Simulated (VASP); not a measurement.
# AlRh in VASP: notebook, part 2 of 2

VASP 6.6.1. Earlier steps stand in the parts before.

## 3. Work function, PBEsol

Contents of INCAR:

```
SYSTEM = AlRh
  PREC = Accurate
  ENCUT = 520
  EDIFF = 1E-6
  ISMEAR = 0
  SIGMA = 0.6
  LREAL = .False.
  LASPH = .True.
  NELM = 80
  ALGO = Normal
  ISIF = 2
  LWAVE = .False.
  LCHARG = .True.
  LDIPOL = .True.
  IDIPOL = 3
  DIPOL = 0.5 0.5 0.500
  GGA = PS
  LVHAR = .True.
  LVACPOTAV = .True.
  KPAR = 2
```

Contents of KPOINTS:

```
regular mesh
0
Gamma
  13 9 1
  0 0 0
```

Contents of POSCAR:

```
AlRh                                    
1.0
    2.9717100000      0.0000000000      0.0000000000
    0.0000000000      4.2026325400      0.0000000000
    0.0000000000      0.0000000000     20.3039406300
  Rh              Al            
     4     4
Direct
     0.0000000000000000    0.0000000000000000    0.3489390698593228
     0.0000000000000000    0.5000000000000000    0.4499289085551659
     0.0000000000000000    0.0000000000000000    0.5500710914448341
     0.0000000000000000    0.5000000000000000    0.6510609301406772
     0.5000000000000000    0.5000000000000000    0.3423424632167550
     0.5000000000000000    0.0000000000000000    0.4474261394145642
     0.5000000000000000    0.5000000000000000    0.5525738605854359
     0.5000000000000000    0.0000000000000000    0.6576575367832450
```

Potentials or basis: VASP PAW PBE potentials, release 64 (Rh_pv, Al).

The run is started by

```
$ cat potpaw_PBE.64/Rh_pv/POTCAR potpaw_PBE.64/Al/POTCAR > POTCAR
$ mpirun -np 2 vasp_std > vasp.out
```

OUTCAR:

```text
SYSTEM = AlRh
   PREC = Accurate
   ENCUT = 520
   EDIFF = 1E-6
   ISMEAR = 0
   LREAL = .False.
   LASPH = .True.
   NELM = 80
   ISIF = 2
   GGA = PS

 ion  position               nearest neighbor table
   1  0.000  0.000  0.349-   6 2.49   6 2.49   5 2.58   5 2.58   5 2.58   5 2.58   2 2.94   2 2.94

   2  0.000  0.500  0.450-   7 2.56   7 2.56   6 2.57   6 2.57   6 2.57   6 2.57   5 2.64   5 2.64
                             3 2.92   3 2.92   1 2.94   1 2.94
   3  0.000  0.000  0.550-   6 2.56   6 2.56   7 2.57   7 2.57   7 2.57   7 2.57   8 2.64   8 2.64
                             2 2.92   2 2.92   4 2.94   4 2.94
   4  0.000  0.500  0.651-   7 2.49   7 2.49   8 2.58   8 2.58   8 2.58   8 2.58   3 2.94   3 2.94

   5  0.500  0.500  0.342-   1 2.58   1 2.58   1 2.58   1 2.58   2 2.64   2 2.64   6 2.99   6 2.99

   6  0.500  0.000  0.447-   1 2.49   1 2.49   3 2.56   3 2.56   2 2.57   2 2.57   2 2.57   2 2.57
                             5 2.99   5 2.99   7 3.00   7 3.00
   7  0.500  0.500  0.553-   4 2.49   4 2.49   2 2.56   2 2.56   3 2.57   3 2.57   3 2.57   3 2.57
                             8 2.99   8 2.99   6 3.00   6 3.00
   8  0.500  0.000  0.658-   4 2.58   4 2.58   4 2.58   4 2.58   3 2.64   3 2.64   7 2.99   7 2.99

  LATTYP: Found a simple orthorhombic cell.
 ALAT       =     2.9717100000
 B/A-ratio  =     1.4142135471
 C/A-ratio  =     6.8324098347

  Lattice vectors:

 A1 = (   2.9717100000,   0.0000000000,   0.0000000000)
 A2 = (   0.0000000000,   4.2026325400,   0.0000000000)
 A3 = (   0.0000000000,   0.0000000000,  20.3039406300)

Analysis of symmetry for initial positions (statically):
=====================================================================
 Subroutine PRICEL returns:
 Original cell was already a primitive cell.

 Routine SETGRP: Setting up the symmetry group for a
 simple orthorhombic supercell.

 Subroutine GETGRP returns: Found  8 space group operations
 (whereof  4 operations were pure point group operations)
 out of a pool of  8 trial point group operations.

The static configuration has the point symmetry C_2v.
 The point group associated with its full space group is D_2h.

Analysis of symmetry for dynamics (positions and initial velocities):
=====================================================================
 Subroutine PRICEL returns:
 Original cell was already a primitive cell.

 Routine SETGRP: Setting up the symmetry group for a
 simple orthorhombic supercell.

 Subroutine GETGRP returns: Found  8 space group operations
 (whereof  4 operations were pure point group operations)
 out of a pool of  8 trial point group operations.

The dynamic configuration has the point symmetry C_2v.
 The point group associated with its full space group is D_2h.

 Subroutine INISYM returns: Found  8 space group operations
 (whereof  4 operations are pure point group operations),
 and found     1 'primitive' translations

----------------------------------------------------------------------------------------

[... 84 lines left out ...]
  0.153846  0.333333  0.000000      4.000000
 [... further k-points ...]
   k-points           NKPTS =     35   k-points in BZ     NKDIM =     35   number of bands    NBANDS=     43
   number of dos      NEDOS =    301   number of ions     NIONS =      8
   total plane-waves  NPLWV = 122880
   dimension x,y,z NGX =    24 NGY =   32 NGZ =  160
   dimension x,y,z NGXF=    48 NGYF=   64 NGZF=  320
   ions per type =               4   4
   NGX,Y,Z   is equivalent  to a cutoff of  13.43, 12.66, 13.10 a.u.
   NGXF,Y,Z  is equivalent  to a cutoff of  26.85, 25.32, 26.20 a.u.
 SYSTEM =  AlRh
   PREC   = accura    normal or accurate (medium, high low for compatibility)
   ISTART =      0    job   : 0-new  1-cont  2-samecut
   ICHARG =      2    charge: 1-file 2-atom 10-const
   ISPIN  =      1    spin polarized calculation?
   LNONCOLLINEAR =      F non collinear calculations
   LSORBIT =      F    spin-orbit coupling
   LASPH  =      T    aspherical Exc in radial PAW
   ENCUT  =  520.0 eV  38.22 Ry    6.18 a.u.   5.53  7.81 37.75*2*pi/ulx,y,z
   NELM   =     80;   NELMIN=  2; NELMDL= -5     # of ELM steps
   EDIFF  = 0.1E-05   stopping-criterion for ELM
   LREAL  =      F    real-space projection
   EDIFFG = 0.1E-04   stopping-criterion for IOM
   NSW    =      0    number of steps for IOM
   IBRION =     -1    ionic relax: 0-MD 1-quasi-New 2-CG
   NFREE  =      0    steps in history (QN), initial steepest desc. (CG)
   ISIF   =      2    stress and relaxation
   ISYM   =      2    0-nonsym 1-usesym 2-fastsym
   POTIM  = 0.5000    time-step for ionic-motion
   TEBEG  =    0.0;   TEEND  =   0.0 temperature during run
   PSTRESS=    0.0 pullay stress
   NELECT =      72.0000    total number of electrons
   NUPDOWN=      -1.0000    fix difference up-down
   EMIN   =  10.00;   EMAX   =-10.00  energy-range for DOS
   EFERMI =   0.00;   METHOD = LEGACY
   ISMEAR =     0;   SIGMA  =   0.60  broadening in eV -4-tet -1-fermi 0-gaus
   EFERMI_NEDOS =   21; number of points for ismear=-14 and -15
   IALGO  =     38    algorithm
   IMIX   =      4    mixing-type and parameters
     AMIX     =   0.40;   BMIX     =  1.00
     AMIX_MAG =   1.60;   BMIX_MAG =  1.00
  volume/ion in A,a.u.               =      31.70       213.90
  Fermi-wavevector in a.u.,A,eV,Ry     =   1.076010  2.033364 15.752789  1.157797
  Thomas-Fermi vector in A             =   2.211882
   LORBIT       =      0    0 simple, 1 ext, 2 COOP (PROOUT), +10 PAW based schemes
   GGA     = PS    functional components
   LHFCALC =     F    Hartree Fock is set to
   AEXX    =    0.0000 exact exchange contribution
   IVDW    =     0    specifies the selected vdW correction
   LEPSILON=     F    determine dielectric tensor
   LRPA    =     F    only Hartree local field effects (RPA)
 non-spin polarized calculation
 Gauss-broadening in eV      SIGMA  =   0.60
  energy-cutoff  :      520.00
  volume of cell :      253.58
 maximum number of plane-waves:      6887
 NGX is ok and might be reduce to    24
   NGX = 11   NGY = 15   NGZ = 75

 dipolmoment           0.000000      0.000000      0.000000 electrons x Angstroem

 number of electron      71.9999983 magnetization

 dipolmoment           0.000000      0.000000     -0.000000 electrons x Angstroem

 Free energy of the ion-electron system (eV)
  ---------------------------------------------------
  ext. energy  EPLUGINS =         0.00000000
  ---------------------------------------------------
  free energy    TOTEN  =       -54.67084888 eV

  energy without entropy =      -54.07688732  energy(sigma->0) =      -54.37386810

 E-fermi :   1.7671     XC(G=0):  -6.2726

 val. band max:        1.7354242339   @ k =   0.0769   0.4444   0.0000
 cond. band min:       1.7908289696   @ k =   0.0769   0.2222   0.0000
 fundamental gap:      0.0554047357
 Fermi energy:         1.7671490936

 k-point     1 :       0.0000    0.0000    0.0000
  band No.  band energies     occupation
      1     -44.5450      2.00000
      2     -44.5247      2.00000
      3     -44.4630      2.00000
      4     -44.4490      2.00000
      5     -44.4317      2.00000
      6     -44.4161      2.00000
[... 1093 lines left out ...]
     42       6.3382      0.00000
     43       7.1577      0.00000

 [... further k-points ...]

------------------------ aborting loop because EDIFF is reached ----------------------------------------

  FORCE on cell =-STRESS in cart. coord.  units (eV):
  Direction    XX          YY          ZZ          XY          YZ          ZX
  --------------------------------------------------------------------------------------
  -------------------------------------------------------------------------------------
  Total       -5.6345776     -3.9308769      0.5212631      0.0000000      0.0000000      0.0000000
  in kB      -35.6011285    -24.8365828      3.2935133      0.0000000      0.0000000      0.0000000
  external PRESSURE =     -19.0480660 kB  Pullay stress =       0.0000000 kB

 VOLUME and BASIS-vectors are now :
 -----------------------------------------------------------------------------
  energy-cutoff  :      520.00
  volume of cell :      253.58
      direct lattice vectors                 reciprocal lattice vectors
     2.971710000  0.000000000  0.000000000     0.336506590  0.000000000  0.000000000
     0.000000000  4.202632540  0.000000000     0.000000000  0.237946095  0.000000000
     0.000000000  0.000000000 20.303940630     0.000000000  0.000000000  0.049251523

 POSITION                                       TOTAL-FORCE (eV/Angst)
 -----------------------------------------------------------------------------------
      0.00000      0.00000      7.08484         0.000000      0.000000     -0.029471
      0.00000      2.10132      9.13533         0.000000      0.000000      0.008126
      0.00000      0.00000     11.16861         0.000000      0.000000     -0.008126
      0.00000      2.10132     13.21910         0.000000      0.000000      0.029471
      1.48585      2.10132      6.95090         0.000000      0.000000     -0.061588
      1.48585      0.00000      9.08451         0.000000      0.000000     -0.001493
      1.48585      2.10132     11.21943         0.000000      0.000000      0.001493
      1.48585      0.00000     13.35304         0.000000      0.000000      0.061588
 -----------------------------------------------------------------------------------
    total drift:                               -0.000000      0.000000     -0.000000

  FREE ENERGIE OF THE ION-ELECTRON SYSTEM (eV)
  ---------------------------------------------------
  free  energy   TOTEN  =       -54.6708488844 eV

  energy  without entropy=      -54.0768873214  energy(sigma->0) =      -54.37386810

 vacuum level on the upper side and lower side of the slab         6.705         6.705
```

Wall time 3.2 min (2 MPI ranks of AMD EPYC 9R14 (Zen 4), shared host); peak memory 0.5 GiB.

Results:

- Free energy: -54.6708 eV
- Largest force: 0.062 eV/Å
- Band gap on the k mesh: none (metal or under the smearing width)
- Work function of the upper face: 4.94 eV
- Work function of the lower face: 4.94 eV

Forces on the atoms (eV/Å):
```
Rh   0.000  0.000 -0.029
Rh   0.000  0.000  0.008
Rh   0.000  0.000 -0.008
Rh   0.000  0.000  0.029
Al   0.000  0.000 -0.062
Al   0.000  0.000 -0.001
Al   0.000  0.000  0.001
Al   0.000  0.000  0.062
```

Caveat: the PAW data sets were made with another functional, which shifts forces and pressure a little.
